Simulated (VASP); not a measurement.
# SrIrO3 (R-3) in VASP: single point with PBE

Aim: the single point of SrIrO3 with PBE.

Everything below comes from runs of VASP 6.6.1. Logs are shortened: lines on timing, memory, paths and dates and some standing lists are left out, and cuts for length are marked.

## Step 1: The cell of the first run

The structure is trigonal, space group R-3 (No. 148). The conventional cell has a = 5.569 Å, b = 5.569 Å, c = 15.793 Å, α = 90.00°, β = 90.00°, γ = 120.00°. Within 3.0 Å of Ir (site symmetry 3) lie 6 O at 2.29 to 2.51 Å. O (site symmetry 1) has 2 Sr at 2.01 to 2.32 Å and 2 Ir at 2.29 to 2.51 Å within 2.7 Å. Within 2.7 Å of Sr (site symmetry 3) lie 6 O at 2.01 to 2.32 Å.

## Step 2: Single point, PBE

The input, INCAR:

```
SYSTEM = SrIrO3
PREC = Accurate
ENCUT = 600
EDIFF = 1E-6
ISMEAR = 0
SIGMA = 0.1627
LREAL = .False.
LASPH = .True.
NELM = 120
ALGO = Normal
ISIF = 2
LWAVE = .False.
LCHARG = .True.
GGA = PE
LELF = .True.
LVHAR = .True.
NBANDS = 48
GGA_COMPAT = .False.
```

The input, KPOINTS:

```
Automatic mesh
0
Gamma
  6 6 6
  0 0 0
```

The input, POSCAR:

```
SrIrO3
1.0
    2.7842630000      4.8224820000      0.0000000000
   -2.7842630000      4.8224820000      0.0000000000
    0.0000000000     -3.2149880000      5.2644550000
Ir O Sr
2 6 2
Direct
    0.1418300000      0.1418300000      0.4254900000
    0.8581700000      0.8581700000      0.5745100000
    0.4469500000      0.7140500000      0.2295000000
    0.0685000000      0.4469500000      0.2295000000
    0.7140500000      0.0685000000      0.2295000000
    0.5530500000      0.2859500000      0.7705000000
    0.9315000000      0.5530500000      0.7705000000
    0.2859500000      0.9315000000      0.7705000000
    0.3547100000      0.3547100000      0.0641300000
    0.6452900000      0.6452900000      0.9358700000
```

Potentials or basis: VASP PAW PBE potentials, release 64 (Ir, O, Sr_sv).

On the command line:

```console
$ cat potpaw_PBE.64/Ir/POTCAR potpaw_PBE.64/O/POTCAR potpaw_PBE.64/Sr_sv/POTCAR > POTCAR
$ mpirun -np 1 vasp_std > vasp.out
```

OUTCAR:

```text
SYSTEM = SrIrO3
   PREC = Accurate
   ENCUT = 600
   EDIFF = 1E-6
   ISMEAR = 0
   LREAL = .False.
   LASPH = .True.
   NELM = 120
   ISIF = 2
   GGA = PE

 ion  position               nearest neighbor table
   1  0.142  0.142  0.425-   5 2.29   4 2.29   3 2.29   6 2.51   8 2.51   7 2.51   2 3.31   2 3.31
                             2 3.31   9 3.36   9 3.74   9 3.74   9 3.74  10 4.12  10 4.12  10 4.12
   2  0.858  0.858  0.575-   8 2.29   7 2.29   6 2.29   3 2.51   5 2.51   4 2.51   1 3.31   1 3.31
                             1 3.31  10 3.36  10 3.74  10 3.74  10 3.74   9 4.12   9 4.12   9 4.12
   3  0.447  0.714  0.230-   9 2.01   1 2.29  10 2.32   2 2.51
   4  0.069  0.447  0.230-   9 2.01   1 2.29  10 2.32   2 2.51
   5  0.714  0.069  0.230-   9 2.01   1 2.29  10 2.32   2 2.51
   6  0.553  0.286  0.770-  10 2.01   2 2.29   9 2.32   1 2.51
   7  0.931  0.553  0.770-  10 2.01   2 2.29   9 2.32   1 2.51
   8  0.286  0.931  0.770-  10 2.01   2 2.29   9 2.32   1 2.51
   9  0.355  0.355  0.064-   3 2.01   4 2.01   5 2.01   6 2.32   8 2.32   7 2.32  10 3.29  10 3.29
                            10 3.29   1 3.36   1 3.74   1 3.74   1 3.74   2 4.12   2 4.12   2 4.12
  10  0.645  0.645  0.936-   6 2.01   7 2.01   8 2.01   3 2.32   5 2.32   4 2.32   9 3.29   9 3.29
                             9 3.29   2 3.36   2 3.74   2 3.74   2 3.74   1 4.12   1 4.12   1 4.12

  LATTYP: Found a trigonal (rhomboedric) cell.
 ALAT       =     6.1685203947
 COS(alpha) =     0.5925367002

  Lattice vectors:

 A1 = (   2.7842630000,   1.6074940000,   5.2644550000)
 A2 = (  -2.7842630000,   1.6074940000,   5.2644550000)
 A3 = (   0.0000000000,  -3.2149880000,   5.2644550000)

Analysis of symmetry for initial positions (statically):
=====================================================================
 Subroutine PRICEL returns:
 Original cell was already a primitive cell.

 Routine SETGRP: Setting up the symmetry group for a
 trigonal (rhombohedral) supercell.

 Subroutine GETGRP returns: Found  6 space group operations
 (whereof  6 operations were pure point group operations)
 out of a pool of 12 trial point group operations.

The static configuration has the point symmetry S_6 .

Analysis of symmetry for dynamics (positions and initial velocities):
=====================================================================
 Subroutine PRICEL returns:
 Original cell was already a primitive cell.

 Routine SETGRP: Setting up the symmetry group for a
 trigonal (rhombohedral) supercell.

 Subroutine GETGRP returns: Found  6 space group operations
 (whereof  6 operations were pure point group operations)
 out of a pool of 12 trial point group operations.

The dynamic configuration has the point symmetry S_6 .

 Subroutine INISYM returns: Found  6 space group operations
 (whereof  6 operations are pure point group operations),
 and found     1 'primitive' translations

----------------------------------------------------------------------------------------

                                     Primitive cell

  volume of cell :     141.3723

  direct lattice vectors                    reciprocal lattice vectors
     2.784263000  4.822482000  0.000000000     0.179580736  0.103681051  0.063317729
    -2.784263000  4.822482000  0.000000000    -0.179580736  0.103681051  0.063317729
     0.000000000 -3.214988000  5.264455000     0.000000000  0.000000000  0.189953186

  length of vectors
     5.568523421  5.568523421  6.168519619     0.216813597  0.216813597  0.189953186

  position of ions in fractional coordinates (direct lattice)
     0.141830000  0.141830000  0.425490000
     0.858170000  0.858170000  0.574510000
     0.446950000  0.714050000  0.229500000
     0.068500000  0.446950000  0.229500000
     0.714050000  0.068500000  0.229500000
     0.553050000  0.285950000  0.770500000
     0.931500000  0.553050000  0.770500000
     0.285950000  0.931500000  0.770500000
     0.354710000  0.354710000  0.064130000
     0.645290000  0.645290000  0.935870000

  ion indices of the primitive-cell ions
   primitive index   ion index
                 1           1
                 2           2
                 3           3
                 4           4
                 5           5
                 6           6
                 7           7
                 8           8
                 9           9
                10          10

----------------------------------------------------------------------------------------

 KPOINTS: Automatic mesh

Automatic generation of k-mesh.
 Grid dimensions read from file:
 generate k-points for:    6    6    6

 Generating k-lattice:

  Cartesian coordinates                     Fractional coordinates (reciprocal lattice)
     0.029930123  0.017280175  0.010552955     0.166666667  0.000000000 -0.000000000
    -0.029930123  0.017280175  0.010552955     0.000000000  0.166666667 -0.000000000
     0.000000000  0.000000000  0.031658864     0.000000000  0.000000000  0.166666667

  Length of vectors
     0.036135600  0.036135600  0.031658864

  Shift w.r.t. Gamma in fractional coordinates (k-lattice)
     0.000000000  0.000000000  0.000000000

 Subroutine IBZKPT returns following result:
 ===========================================

 Found     40 irreducible k-points:

 Following reciprocal coordinates:
            Coordinates               Weight
  0.000000  0.000000  0.000000      1.000000
  0.166667  0.000000  0.000000      6.000000
  0.333333 -0.000000  0.000000      6.000000
  0.500000  0.000000  0.000000      3.000000
  0.166667  0.166667  0.000000      6.000000
  0.333333  0.166667  0.000000      6.000000
[... 16 lines left out ...]
  0.166667  0.166667  0.166667      6.000000
  0.333333  0.166667  0.166667      6.000000
 [... further k-points ...]
   k-points           NKPTS =     40   k-points in BZ     NKDIM =     40   number of bands    NBANDS=     48
   number of dos      NEDOS =    301   number of ions     NIONS =     10
   total plane-waves  NPLWV = 115200
   dimension x,y,z NGX =    48 NGY =   48 NGZ =   50
   dimension x,y,z NGXF=    96 NGYF=   96 NGZF=  100
   ions per type =               2   6   2
   NGX,Y,Z   is equivalent  to a cutoff of  14.33, 14.33, 13.48 a.u.
   NGXF,Y,Z  is equivalent  to a cutoff of  28.66, 28.66, 26.95 a.u.
 SYSTEM =  SrIrO3
   PREC   = accura    normal or accurate (medium, high low for compatibility)
   ISTART =      0    job   : 0-new  1-cont  2-samecut
   ICHARG =      2    charge: 1-file 2-atom 10-const
   ISPIN  =      1    spin polarized calculation?
   LNONCOLLINEAR =      F non collinear calculations
   LSORBIT =      F    spin-orbit coupling
   LASPH  =      T    aspherical Exc in radial PAW
   ENCUT  =  600.0 eV  44.10 Ry    6.64 a.u.  11.12 11.12 12.32*2*pi/ulx,y,z
   NELM   =    120;   NELMIN=  2; NELMDL= -5     # of ELM steps
   EDIFF  = 0.1E-05   stopping-criterion for ELM
   LREAL  =      F    real-space projection
   EDIFFG = 0.1E-04   stopping-criterion for IOM
   NSW    =      0    number of steps for IOM
   IBRION =     -1    ionic relax: 0-MD 1-quasi-New 2-CG
   NFREE  =      0    steps in history (QN), initial steepest desc. (CG)
   ISIF   =      2    stress and relaxation
   ISYM   =      2    0-nonsym 1-usesym 2-fastsym
   POTIM  = 0.5000    time-step for ionic-motion
   TEBEG  =    0.0;   TEEND  =   0.0 temperature during run
   PSTRESS=    0.0 pullay stress
   NELECT =      74.0000    total number of electrons
   NUPDOWN=      -1.0000    fix difference up-down
   EMIN   =  10.00;   EMAX   =-10.00  energy-range for DOS
   EFERMI =   0.00;   METHOD = LEGACY
   ISMEAR =     0;   SIGMA  =   0.16  broadening in eV -4-tet -1-fermi 0-gaus
   EFERMI_NEDOS =   21; number of points for ismear=-14 and -15
   IALGO  =     38    algorithm
   IMIX   =      4    mixing-type and parameters
     AMIX     =   0.40;   BMIX     =  1.00
     AMIX_MAG =   1.60;   BMIX_MAG =  1.00
  volume/ion in A,a.u.               =      14.14        95.40
  Fermi-wavevector in a.u.,A,eV,Ry     =   1.319362  2.493233 23.683881  1.740716
  Thomas-Fermi vector in A             =   2.449266
   LORBIT       =      0    0 simple, 1 ext, 2 COOP (PROOUT), +10 PAW based schemes
   GGA     = PE    functional components
   LHFCALC =     F    Hartree Fock is set to
   AEXX    =    0.0000 exact exchange contribution
   IVDW    =     0    specifies the selected vdW correction
   LEPSILON=     F    determine dielectric tensor
   LRPA    =     F    only Hartree local field effects (RPA)
 non-spin polarized calculation
 Gauss-broadening in eV      SIGMA  =   0.16
  energy-cutoff  :      600.00
  volume of cell :      141.37
 maximum number of plane-waves:      4730
 NGX is ok and might be reduce to    48
   NGX = 23   NGY = 23   NGZ = 25

 number of electron      73.9999993 magnetization

 Free energy of the ion-electron system (eV)
  ---------------------------------------------------
  ext. energy  EPLUGINS =         0.00000000
  ---------------------------------------------------
  free energy    TOTEN  =       -51.93418422 eV

  energy without entropy =      -51.80286274  energy(sigma->0) =      -51.86852348

 E-fermi :   2.4653     XC(G=0): -10.6399

 val. band max:        2.4640397662   @ k =   0.3333   0.3333   0.1667
 cond. band min:       2.4775571022   @ k =   0.3333  -0.0000   0.3333
 fundamental gap:      0.0135173360
 Fermi energy:         2.4653252418

 k-point     1 :       0.0000    0.0000    0.0000
  band No.  band energies     occupation
      1     -28.8543      2.00000
      2     -28.5177      2.00000
      3     -16.0154      2.00000
      4     -16.0154      2.00000
      5     -15.6296      2.00000
      6     -15.3074      2.00000
[... 40 lines left out ...]
     47      11.1396      0.00000
     48      11.1854      0.00000
[... 1171 lines left out ...]
     47      10.6072      0.00000
     48      10.9902      0.00000

 [... further k-points ...]

------------------------ aborting loop because EDIFF is reached ----------------------------------------

  FORCE on cell =-STRESS in cart. coord.  units (eV):
  Direction    XX          YY          ZZ          XY          YZ          ZX
  --------------------------------------------------------------------------------------
  -------------------------------------------------------------------------------------
  Total       15.6531025     15.6530832      0.9847518      0.0000021     -0.0000000     -0.0000000
  in kB      177.3971865    177.3969674     11.1602286      0.0000236     -0.0000000     -0.0000000
  external PRESSURE =     121.9847942 kB  Pullay stress =       0.0000000 kB

 VOLUME and BASIS-vectors are now :
 -----------------------------------------------------------------------------
  energy-cutoff  :      600.00
  volume of cell :      141.37
      direct lattice vectors                 reciprocal lattice vectors
     2.784263000  4.822482000  0.000000000     0.179580736  0.103681051  0.063317729
    -2.784263000  4.822482000  0.000000000    -0.179580736  0.103681051  0.063317729
     0.000000000 -3.214988000  5.264455000     0.000000000  0.000000000  0.189953186

 POSITION                                       TOTAL-FORCE (eV/Angst)
 -----------------------------------------------------------------------------------
      0.00000     -0.00000      2.23997         0.000000      0.000000      1.513479
      0.00000      6.42998      3.02448         0.000000      0.000000     -1.513479
     -0.74368      4.86106      1.20819        -4.497003      4.341623      5.929149
     -1.05370      1.74791      1.20819        -1.511456     -6.065328      5.929149
      1.79738      3.03599      1.20819         6.008459      1.723705      5.929149
      0.74368      1.56891      4.05626         4.497003     -4.341623     -5.929149
      1.05370      4.68207      4.05626         1.511456      6.065328     -5.929149
     -1.79738      3.39398      4.05626        -6.008459     -1.723705     -5.929149
      0.00000      3.21499      0.33761         0.000000      0.000000     -3.623316
      0.00000      3.21499      4.92685         0.000000      0.000000      3.623316
 -----------------------------------------------------------------------------------
    total drift:                                0.000000     -0.000000      0.000000

  FREE ENERGIE OF THE ION-ELECTRON SYSTEM (eV)
  ---------------------------------------------------
  free  energy   TOTEN  =       -51.9341842238 eV

  energy  without entropy=      -51.8028627420  energy(sigma->0) =      -51.86852348
```

Run time: 14 min. Hardware: 1 thread of AMD EPYC 7R13, shared host; peak memory 0.52 GiB.

Results:

* Free energy: -51.9342 eV
* Pressure: 12.2 GPa
* Largest force: 8.616 eV/Å
* Band gap on the k mesh: zero (bands 37 and 38 overlap by 0.45 eV)

Forces in eV/Å, atoms in the order of the input:
```
Ir   0.000  0.000  1.513
Ir   0.000  0.000 -1.513
O   -4.497  4.342  5.929
O   -1.511 -6.065  5.929
O    6.008  1.724  5.929
O    4.497 -4.342 -5.929
O    1.511  6.065 -5.929
O   -6.008 -1.724 -5.929
Sr   0.000  0.000 -3.623
Sr   0.000  0.000  3.623
```

Levels at points of the mesh, in eV from the Fermi level:
```
           k point  band 35  band 36  band 37  band 38  band 39  band 40
(0.00, 0.00, 0.00)    -0.26    -0.20    -0.05    -0.05     0.54     0.54
(0.50, 0.00, 0.00)    -0.35    -0.21    -0.15     0.00     1.00     1.04
(0.50, 0.50, 0.00)    -0.76    -0.10     0.06     0.10     0.71     0.85
(0.00, 0.00, 0.50)    -0.51    -0.44    -0.44    -0.39     0.64     0.64
```

Caveat: the stress differs along the axes, from 1 to 18 GPa; spin-orbit coupling is left out, which moves the levels of the heavy elements; forces of over 1 eV/Å act on the atoms, so gaps and moduli don't describe the material at rest.
